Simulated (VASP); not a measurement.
OSZICAR of a VASP run for the elastic constants of HfN (rock salt) by finite differences (IBRION = 6). The numbered steps shown are strained cells or cells with a displaced atom, not steps of a relaxation:

**OSZICAR**
```
...
DAV:  12    -0.217512302673E+02    0.68381E-07   -0.13992E-09  2549   0.515E-04
   6 F= -.21751230E+02 E0= -.21751338E+02  d E =0.324350E-03
       N       E                     dE             d eps       ncg     rms          rms(c)
DAV:   1    -0.218594860474E+02   -0.10826E+00   -0.28562E+00  4387   0.168E+01    0.558E+00
DAV:   2    -0.217810304121E+02    0.78456E-01   -0.10159E-01  5131   0.331E+00    0.237E+00
DAV:   3    -0.217510816775E+02    0.29949E-01   -0.44297E-02  5226   0.216E+00    0.819E-01
DAV:   4    -0.217504754932E+02    0.60618E-03   -0.39999E-03  5612   0.627E-01    0.595E-01
DAV:   5    -0.217504637780E+02    0.11715E-04   -0.23785E-04  5090   0.159E-01    0.918E-02
DAV:   6    -0.217504649007E+02   -0.11227E-05   -0.16113E-05  5549   0.451E-02    0.268E-02
DAV:   7    -0.217504641953E+02    0.70539E-06   -0.97155E-07  5149   0.108E-02    0.964E-03
DAV:   8    -0.217504640465E+02    0.14875E-06   -0.45631E-07  5225   0.693E-03    0.237E-03
DAV:   9    -0.217504640251E+02    0.21469E-07   -0.22460E-08  2816   0.153E-03
   7 F= -.21750464E+02 E0= -.21750388E+02  d E =-.229169E-03
       N       E                     dE             d eps       ncg     rms          rms(c)
DAV:   1    -0.217885485072E+02   -0.38084E-01   -0.13082E+00 13576   0.116E+01    0.300E+00
DAV:   2    -0.217675728297E+02    0.20976E-01   -0.35788E-02 16168   0.197E+00    0.126E+00
DAV:   3    -0.217588910103E+02    0.86818E-02   -0.11163E-02 15872   0.108E+00    0.459E-01
DAV:   4    -0.217585324550E+02    0.35856E-03   -0.15108E-03 17755   0.386E-01    0.309E-01
DAV:   5    -0.217585175910E+02    0.14864E-04   -0.85903E-05 15097   0.953E-02    0.745E-02
DAV:   6    -0.217585161610E+02    0.14299E-05   -0.48565E-06 17907   0.253E-02    0.102E-02
DAV:   7    -0.217585161288E+02    0.32227E-07   -0.23340E-07 12953   0.534E-03
   8 F= -.21758516E+02 E0= -.21758507E+02  d E =-.268772E-04
       N       E                     dE             d eps       ncg     rms          rms(c)
DAV:   1    -0.217705294360E+02   -0.12013E-01   -0.87754E-01 14234   0.868E+00    0.850E-01
DAV:   2    -0.217625168191E+02    0.80126E-02   -0.12335E-02 17135   0.106E+00    0.449E-01
DAV:   3    -0.217584948921E+02    0.40219E-02   -0.41876E-03 17486   0.716E-01    0.136E-01
DAV:   4    -0.217585155266E+02   -0.20635E-04   -0.35024E-04 15953   0.181E-01    0.101E-01
DAV:   5    -0.217585161007E+02   -0.57406E-06   -0.78444E-06 16845   0.310E-02    0.266E-02
DAV:   6    -0.217585162061E+02   -0.10546E-06   -0.67142E-07 17579   0.951E-03    0.390E-03
DAV:   7    -0.217585161898E+02    0.16344E-07   -0.67592E-08  9202   0.257E-03
   9 F= -.21758516E+02 E0= -.21758507E+02  d E =-.270116E-04
       N       E                     dE             d eps       ncg     rms          rms(c)
DAV:   1    -0.217539688493E+02    0.45474E-02   -0.85250E-01 14315   0.850E+00    0.598E-01
DAV:   2    -0.217544196782E+02   -0.45083E-03   -0.11070E-02 17613   0.968E-01    0.315E-01
DAV:   3    -0.217567995952E+02   -0.23799E-02   -0.17350E-03 18469   0.467E-01    0.981E-02
DAV:   4    -0.217579823927E+02   -0.11828E-02   -0.23045E-04 17840   0.156E-01    0.625E-02
DAV:   5    -0.217584176106E+02   -0.43522E-03   -0.14927E-05 18394   0.411E-02    0.854E-03
DAV:   6    -0.217584967538E+02   -0.79143E-04   -0.10108E-06 17243   0.105E-02    0.332E-03
DAV:   7    -0.217585102087E+02   -0.13455E-04   -0.58640E-08  9049   0.260E-03    0.701E-04
DAV:   8    -0.217585147021E+02   -0.44934E-05   -0.90345E-09  8063   0.997E-04    0.945E-05
DAV:   9    -0.217585160703E+02   -0.13683E-05   -0.17926E-09  7622   0.423E-04    0.355E-05
DAV:  10    -0.217585162131E+02   -0.14275E-06   -0.58334E-10  7406   0.186E-04    0.129E-05
DAV:  11    -0.217585161468E+02    0.66266E-07   -0.26331E-10  7331   0.106E-04
  10 F= -.21758516E+02 E0= -.21758507E+02  d E =-.269642E-04
       N       E                     dE             d eps       ncg     rms          rms(c)
DAV:   1    -0.217707237874E+02   -0.12208E-01   -0.86295E-01 13826   0.869E+00    0.860E-01
DAV:   2    -0.217625299481E+02    0.81938E-02   -0.10307E-02 16398   0.103E+00    0.451E-01
DAV:   3    -0.217585014280E+02    0.40285E-02   -0.40786E-03 17430   0.700E-01    0.135E-01
DAV:   4    -0.217585152871E+02   -0.13859E-04   -0.34171E-04 15995   0.178E-01    0.105E-01
DAV:   5    -0.217585163419E+02   -0.10547E-05   -0.99161E-06 16820   0.349E-02    0.117E-02
DAV:   6    -0.217585161600E+02    0.18189E-06   -0.77726E-07 17422   0.981E-03    0.340E-03
DAV:   7    -0.217585161447E+02    0.15254E-07   -0.68397E-08  9202   0.282E-03
  11 F= -.21758516E+02 E0= -.21758507E+02  d E =-.269666E-04
       N       E                     dE             d eps       ncg     rms          rms(c)
DAV:   1    -0.217646671238E+02   -0.61510E-02   -0.78752E-01 14235   0.819E+00    0.599E-01
DAV:   2    -0.217611502304E+02    0.35169E-02   -0.89729E-03 17099   0.929E-01    0.318E-01
DAV:   3    -0.217587201576E+02    0.24301E-02   -0.15992E-03 18834   0.461E-01    0.972E-02
DAV:   4    -0.217585448681E+02    0.17529E-03   -0.26637E-04 18021   0.170E-01    0.522E-02
DAV:   5    -0.217585172598E+02    0.27608E-04   -0.18733E-05 18161   0.446E-02    0.335E-03
DAV:   6    -0.217585165762E+02    0.68359E-06   -0.89060E-07 15986   0.980E-03    0.131E-03
DAV:   7    -0.217585163129E+02    0.26322E-06   -0.42478E-08  9042   0.219E-03    0.452E-04
DAV:   8    -0.217585161075E+02    0.20543E-06   -0.12731E-08  8093   0.111E-03    0.162E-04
DAV:   9    -0.217585161339E+02   -0.26401E-07   -0.28553E-09  7595   0.520E-04
  12 F= -.21758516E+02 E0= -.21758507E+02  d E =-.269689E-04
       N       E                     dE             d eps       ncg     rms          rms(c)
DAV:   1    -0.217706638772E+02   -0.12148E-01   -0.88524E-01 13779   0.884E+00    0.861E-01
DAV:   2    -0.217625281186E+02    0.81358E-02   -0.10879E-02 16357   0.106E+00    0.452E-01
DAV:   3    -0.217585018854E+02    0.40262E-02   -0.40384E-03 17555   0.698E-01    0.138E-01
DAV:   4    -0.217585151382E+02   -0.13253E-04   -0.33829E-04 16054   0.176E-01    0.105E-01
DAV:   5    -0.217585164225E+02   -0.12843E-05   -0.97548E-06 17459   0.351E-02    0.593E-03
DAV:   6    -0.217585161397E+02    0.28284E-06   -0.91960E-07 17495   0.101E-02    0.600E-03
DAV:   7    -0.217585161491E+02   -0.94510E-08   -0.49081E-08  9040   0.265E-03
  13 F= -.21758516E+02 E0= -.21758507E+02  d E =-.269640E-04
       N       E                     dE             d eps       ncg     rms          rms(c)
DAV:   1    -0.217569114572E+02    0.16047E-02   -0.11367E+00  4312   0.109E+01    0.765E-01
DAV:   2    -0.217591217878E+02   -0.22103E-02   -0.36507E-02  5486   0.193E+00    0.385E-01
DAV:   3    -0.217588573471E+02    0.26444E-03   -0.86100E-04  5899   0.335E-01    0.106E-01
DAV:   4    -0.217591234637E+02   -0.26612E-03   -0.20204E-04  5964   0.156E-01    0.205E-02
DAV:   5    -0.217591702038E+02   -0.46740E-04   -0.12147E-05  5275   0.351E-02    0.606E-03
DAV:   6    -0.217591829029E+02   -0.12699E-04   -0.56266E-07  6010   0.776E-03    0.194E-03
DAV:   7    -0.217591888402E+02   -0.59373E-05   -0.55608E-08  3129   0.259E-03    0.462E-04
DAV:   8    -0.217591902205E+02   -0.13803E-05   -0.15333E-08  2873   0.124E-03    0.193E-04
DAV:   9    -0.217591904997E+02   -0.27915E-06   -0.28894E-09  2648   0.590E-04    0.807E-05
DAV:  10    -0.217591905068E+02   -0.71300E-08   -0.51715E-10  2597   0.204E-04
  14 F= -.21759191E+02 E0= -.21759100E+02  d E =-.272177E-03
       N       E                     dE             d eps       ncg     rms          rms(c)
DAV:   1    -0.217528923141E+02    0.62982E-02   -0.21674E+00  4312   0.148E+01    0.128E+00
DAV:   2    -0.217591150777E+02   -0.62228E-02   -0.67156E-02  5165   0.263E+00    0.654E-01
DAV:   3    -0.217591824266E+02   -0.67349E-04   -0.62262E-04  5917   0.235E-01    0.207E-01
DAV:   4    -0.217591906105E+02   -0.81840E-05   -0.31407E-05  5496   0.548E-02    0.135E-02
DAV:   5    -0.217591905275E+02    0.83062E-07   -0.13961E-06  5691   0.111E-02    0.479E-03
DAV:   6    -0.217591905286E+02   -0.11125E-08   -0.38385E-07  5257   0.544E-03
  15 F= -.21759191E+02 E0= -.21759100E+02  d E =-.272182E-03
       N       E                     dE             d eps       ncg     rms          rms(c)
DAV:   1    -0.217558596444E+02    0.33309E-02   -0.16104E+00  4312   0.133E+01    0.167E-01
DAV:   2    -0.217592884669E+02   -0.34288E-02   -0.37899E-02  5027   0.211E+00    0.824E-02
DAV:   3    -0.217592099534E+02    0.78513E-04   -0.34792E-04  5762   0.204E-01    0.547E-02
DAV:   4    -0.217591884626E+02    0.21491E-04   -0.10196E-04  5398   0.970E-02    0.170E-02
DAV:   5    -0.217591898697E+02   -0.14071E-05   -0.13151E-05  5128   0.335E-02    0.661E-03
DAV:   6    -0.217591898514E+02    0.18280E-07   -0.28276E-07  5121   0.644E-03
  16 F= -.21759190E+02 E0= -.21759099E+02  d E =-.272172E-03
       N       E                     dE             d eps       ncg     rms          rms(c)
DAV:   1    -0.217580171570E+02    0.11727E-02   -0.27177E+00  4324   0.130E+01    0.133E+00
DAV:   2    -0.217596876555E+02   -0.16705E-02   -0.28014E-02  5427   0.140E+00    0.689E-01
DAV:   3    -0.217591828375E+02    0.50482E-03   -0.17730E-03  5534   0.397E-01    0.193E-01
DAV:   4    -0.217591930974E+02   -0.10260E-04   -0.27230E-04  5347   0.145E-01    0.544E-02
DAV:   5    -0.217591909827E+02    0.21147E-05   -0.84495E-06  5133   0.317E-02    0.191E-02
DAV:   6    -0.217591897949E+02    0.11878E-05   -0.29543E-06  5367   0.168E-02    0.281E-03
DAV:   7    -0.217591898181E+02   -0.23154E-07   -0.64176E-07  4617   0.661E-03
  17 F= -.21759190E+02 E0= -.21759099E+02  d E =-.272178E-03
```

Problem. Which electronic solver shows in the log?

Solution. It is blocked Davidson (ALGO = Normal, or the opening steps of other solvers). The INCAR had ALGO = Normal.

Problem. Can the final energy be trusted as converged?

Solution. Electronically, yes: the last changes in energy are below EDIFF. But it is the energy of a distorted structure, not of the relaxed crystal. The run had EDIFF = 1E-7, NELM = 100 (PBE GGA, plane waves, VASP's PBE PAW potentials (set 64)).

The compound is HfN in the rock salt structure. It was relaxed first. The electron count is odd and the run is not spin-polarised, which forces a metal.
